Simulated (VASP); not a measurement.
# TbO2 (Fm-3m) in VASP: single point with PBEsol+U

Aim: the single point of TbO2 with PBEsol+U.

Program: VASP 6.6.1. These are calculated values, not measurements. Logs are shortened: lines on timing, memory, paths and dates and some standing lists are left out, and cuts for length are marked.

**1. The cell of the first run**

Symmetry: Fm-3m, No. 225, cubic system. The conventional cell has a = 5.220 Å, b = 5.220 Å, c = 5.220 Å, α = 90.00°, β = 90.00°, γ = 90.00°. Tb (site symmetry m-3m) has 8 O at 2.26 Å within 3.0 Å. Within 3.0 Å of O (site symmetry -43m) lie 4 Tb at 2.26 Å and 6 O at 2.61 Å.

**2. Single point, PBEsol+U**

Input file INCAR:

```
ALGO     = Normal         # electronic algorithm
EDIFF    = 1E-6           # SCF threshold, eV
ENCUT    = 600            # plane-wave cutoff, eV
GGA      = PS             # functional
GGA_COMPAT= F            
ISIF     = 2              # what is computed and relaxed
ISMEAR   = 0              # smearing method
LASPH    = T              # aspherical terms in the spheres
LCHARG   = T              # write CHGCAR
LDAU     = T              # DFT+U
LDAUJ    = 0 0          
LDAUL    = 3 -1           # shell
LDAUPRINT= 1            
LDAUTYPE = 2            
LDAUU    = 7 0            # U, eV
LELF     = T              # ELF
LMAXMIX  = 6              # l up to which the mixer works
LREAL    = F              # projectors in reciprocal space
LVHAR    = T            
LWAVE    = F              # write WAVECAR
NBANDS   = 22             # bands
NELM     = 200            # most SCF steps
PREC     = Accurate       # precision mode
SIGMA    = 0.05           # smearing width, eV
```

Input file KPOINTS:

```
k-points
0
Gamma
  6 6 6
```

Input file POSCAR:

```
TbO2
1.0
    0.0000000000      2.6100033800      2.6100033800
    2.6100033800      0.0000000000      2.6100033800
    2.6100033800      2.6100033800      0.0000000000
Tb O
1 2
Direct
    0.0000000000      0.0000000000      0.0000000000
    0.2500000000      0.2500000000      0.2500000000
    0.7500000000      0.7500000000      0.7500000000
```

Potentials or basis: VASP PAW PBE potentials, release 64 (Tb, O).

Run with:

```bash
$ cat potpaw_PBE.64/Tb/POTCAR potpaw_PBE.64/O/POTCAR > POTCAR
$ mpirun -np 1 vasp_std > vasp.out
```

OUTCAR:

```text
EDIFF = 1E-6
   ENCUT = 600
   GGA = PS
   ISIF = 2
   ISMEAR = 0
   LASPH = T
   LREAL = F
   NELM = 200
   PREC = Accurate

 ion  position               nearest neighbor table
   1  0.000  0.000  0.000-   3 2.26   3 2.26   3 2.26   2 2.26   3 2.26   2 2.26   2 2.26   2 2.26

   2  0.250  0.250  0.250-   1 2.26   1 2.26   1 2.26   1 2.26
   3  0.750  0.750  0.750-   1 2.26   1 2.26   1 2.26   1 2.26

  LATTYP: Found a face centered cubic cell.
 ALAT       =     5.2200067600

  Lattice vectors:

 A1 = (   0.0000000000,   2.6100033800,   2.6100033800)
 A2 = (   2.6100033800,   0.0000000000,   2.6100033800)
 A3 = (   2.6100033800,   2.6100033800,   0.0000000000)

Analysis of symmetry for initial positions (statically):
=====================================================================
 Subroutine PRICEL returns:
 Original cell was already a primitive cell.

 Routine SETGRP: Setting up the symmetry group for a
 face centered cubic supercell.

 Subroutine GETGRP returns: Found 48 space group operations
 (whereof 48 operations were pure point group operations)
 out of a pool of 48 trial point group operations.

The static configuration has the point symmetry O_h .

Analysis of symmetry for dynamics (positions and initial velocities):
=====================================================================
 Subroutine PRICEL returns:
 Original cell was already a primitive cell.

 Routine SETGRP: Setting up the symmetry group for a
 face centered cubic supercell.

 Subroutine GETGRP returns: Found 48 space group operations
[... 168 lines left out ...]
  o =  0.2883  v =  0.0000  0.0000  0.0000  0.0000  0.0000  0.0000  0.0000  0.0000 -0.0000 -0.0000 -1.0000 -0.0001 -0.0000  0.0001      0.0000  0.0000  0.0000  0.0000  0.0000  0.0000  0.0000  0.0000  0.0000  0.0000  0.0000  0.0000  0.0000  0.0000
  o =  0.2883  v =  0.0000  0.0000  0.0000  0.0000  0.0000  0.0000  0.0000  0.0000  0.0000  0.0000 -0.0001  0.6124  0.0000 -0.7906      0.0000  0.0000  0.0000  0.0000  0.0000  0.0000  0.0000  0.0000  0.0000  0.0000  0.0000  0.0000  0.0000  0.0000
  o =  0.2883  v =  0.0000  0.0000  0.0000 -0.0001  0.6124  0.0000 -0.7906  0.0000  0.0000  0.0000  0.0000  0.0000  0.0000  0.0000      0.0000  0.0000  0.0000  0.0000  0.0000  0.0000  0.0000  0.0000  0.0000  0.0000  0.0000  0.0000  0.0000  0.0000
  o =  0.2883  v =  0.0000  0.0000  0.0000  0.0000  0.0000  0.0000  0.0000 -0.7906  0.0000 -0.6124  0.0000 -0.0000 -0.0000 -0.0000      0.0000  0.0000  0.0000  0.0000  0.0000  0.0000  0.0000  0.0000  0.0000  0.0000  0.0000  0.0000  0.0000  0.0000
  o =  0.2883  v = -0.7906  0.0000 -0.6124  0.0000 -0.0000 -0.0000 -0.0000  0.0000  0.0000  0.0000  0.0000  0.0000  0.0000  0.0000      0.0000  0.0000  0.0000  0.0000  0.0000  0.0000  0.0000  0.0000  0.0000  0.0000  0.0000  0.0000  0.0000  0.0000
  o =  0.9950  v =  0.0000  0.0000  0.0000 -0.0000 -0.7796  0.1661 -0.6039  0.0000  0.0000  0.0000  0.0000  0.0000  0.0000  0.0000      0.0000  0.0000  0.0000  0.0000  0.0000  0.0000  0.0000  0.0000  0.0000  0.0000  0.0000  0.0000  0.0000  0.0000
  o =  0.9950  v =  0.0000  0.0000  0.0000  0.0000  0.0000  0.0000  0.0000  0.0000  0.0000  0.0000 -0.0000 -0.7796  0.1661 -0.6039      0.0000  0.0000  0.0000  0.0000  0.0000  0.0000  0.0000  0.0000  0.0000  0.0000  0.0000  0.0000  0.0000  0.0000
  o =  0.9950  v = -0.6124  0.0000  0.7906 -0.0000  0.0000  0.0000  0.0000  0.0000  0.0000  0.0000  0.0000  0.0000  0.0000  0.0000      0.0000  0.0000  0.0000  0.0000  0.0000  0.0000  0.0000  0.0000  0.0000  0.0000  0.0000  0.0000  0.0000  0.0000
  o =  0.9950  v =  0.0000  0.0000  0.0000  0.0000  0.0000  0.0000  0.0000 -0.6124  0.0000  0.7906 -0.0000  0.0000  0.0000  0.0000      0.0000  0.0000  0.0000  0.0000  0.0000  0.0000  0.0000  0.0000  0.0000  0.0000  0.0000  0.0000  0.0000  0.0000
  o =  0.9950  v =  0.0000  0.0000  0.0000  0.0000  0.0000  0.0000  0.0000  0.0000 -0.0000  0.0000  0.0000 -0.1313 -0.9861 -0.1017      0.0000  0.0000  0.0000  0.0000  0.0000  0.0000  0.0000  0.0000  0.0000  0.0000  0.0000  0.0000  0.0000  0.0000
  o =  0.9950  v =  0.0000 -0.0000  0.0000  0.0000 -0.1313 -0.9861 -0.1017  0.0000  0.0000  0.0000  0.0000  0.0000  0.0000  0.0000      0.0000  0.0000  0.0000  0.0000  0.0000  0.0000  0.0000  0.0000  0.0000  0.0000  0.0000  0.0000  0.0000  0.0000

 number of electron      31.0000011 magnetization

 Free energy of the ion-electron system (eV)
  ---------------------------------------------------
  ext. energy  EPLUGINS =         0.00000000
  ---------------------------------------------------
  free energy    TOTEN  =       -17.83135045 eV

  energy without entropy =      -17.81466439  energy(sigma->0) =      -17.82300742

 E-fermi :   2.7026     XC(G=0): -12.0914

 val. band max:        2.7009651291   @ k =   0.5000   0.3333   0.0000
 cond. band min:       2.7050519277   @ k =   0.5000   0.5000   0.0000
 fundamental gap:      0.0040867986
 Fermi energy:         2.7025554369

 k-point     1 :       0.0000    0.0000    0.0000
  band No.  band energies     occupation
      1     -40.4806      2.00000
      2     -17.0365      2.00000
      3     -17.0365      2.00000
      4     -17.0365      2.00000
      5     -15.0371      2.00000
      6     -13.0431      2.00000
[... 389 lines left out ...]
     21      10.3056      0.00000
     22      11.3697      0.00000

------------------------ aborting loop because EDIFF is reached ----------------------------------------

  FORCE on cell =-STRESS in cart. coord.  units (eV):
  Direction    XX          YY          ZZ          XY          YZ          ZX
  --------------------------------------------------------------------------------------
  -------------------------------------------------------------------------------------
  Total        0.6571637      0.6571637      0.6571637     -0.0000000      0.0000000     -0.0000000
  in kB       29.6094905     29.6094905     29.6094905     -0.0000000      0.0000000     -0.0000000
  external PRESSURE =      29.6094905 kB  Pullay stress =       0.0000000 kB

 VOLUME and BASIS-vectors are now :
 -----------------------------------------------------------------------------
  energy-cutoff  :      600.00
  volume of cell :       35.56
      direct lattice vectors                 reciprocal lattice vectors
     0.000000000  2.610003380  2.610003380    -0.191570633  0.191570633  0.191570633
     2.610003380  0.000000000  2.610003380     0.191570633 -0.191570633  0.191570633
     2.610003380  2.610003380  0.000000000     0.191570633  0.191570633 -0.191570633

 POSITION                                       TOTAL-FORCE (eV/Angst)
 -----------------------------------------------------------------------------------
      0.00000      0.00000      0.00000        -0.000000      0.000000     -0.000000
      1.30500      1.30500      1.30500         0.000000     -0.000000      0.000000
      3.91501      3.91501      3.91501        -0.000000     -0.000000     -0.000000
 -----------------------------------------------------------------------------------
    total drift:                                0.000000     -0.000000     -0.000000

  FREE ENERGIE OF THE ION-ELECTRON SYSTEM (eV)
  ---------------------------------------------------
  free  energy   TOTEN  =       -17.8313504535 eV

  energy  without entropy=      -17.8146643900  energy(sigma->0) =      -17.82300742
```

stdout:

```text
POSCAR found type information on POSCAR TbO
 POSCAR found :  2 types and       3 ions
 scaLAPACK will be used
 -----------------------------------------------------------------------------
|                                                                             |
|                                                                             |
|     You enforced a specific xc type in the INCAR file but a different       |
|     I HOPE YOU KNOW WHAT YOU ARE DOING!                                     |
|                                                                             |
 -----------------------------------------------------------------------------

 LDA part: xc-table for (Slater+PW92), standard interpolation
 POSCAR, INCAR and KPOINTS ok, starting setup
 FFT: planning ... GRIDC
 FFT: planning ... GRID_SOFT
 FFT: planning ... GRID
 WAVECAR not read
 entering main loop
```

Run time: 2.3 min. Hardware: 1 thread of Intel Xeon (Emerald Rapids), shared host; peak memory 0.19 GiB.

What came out:

```
Free energy            : -17.8314 eV
Pressure               : 3.0 GPa
Band gap on the k mesh : zero (an odd number of electrons rules out a gap without spin polarisation)
```

Levels at points of the mesh, in eV from the Fermi level:
```csv
k point,band 13,band 14,band 15,band 16,band 17,band 18
"(0.00, 0.00, 0.00)",-1.35,-1.35,-1.35,0.85,0.85,0.85
"(0.50, 0.00, 0.00)",-2.27,-1.46,-1.46,-0.05,0.31,0.31
"(0.50, 0.50, 0.00)",-1.27,-1.27,-0.81,0.00,0.00,0.03
```

Eigenvalues of the final occupation matrices:
```tsv
site	spin	trace	eigenvalues
site 1 f	1	3.97	0.12 0.29 0.29 0.29 0.99 0.99 0.99
site 1 f	2	3.97	0.12 0.29 0.29 0.29 0.99 0.99 0.99
```

Caveat: the PAW data sets were made with another functional, which shifts forces and pressure a little; spin-orbit coupling is left out, which moves the levels of the heavy elements; an odd number of electrons without spin polarisation forces a metal; a magnetic or distorted state may lie lower; the run has no spin polarisation; U without spin polarisation on a metal has little footing. Spin polarisation is off, so any magnetic state and its effect on volume and gap are missing.
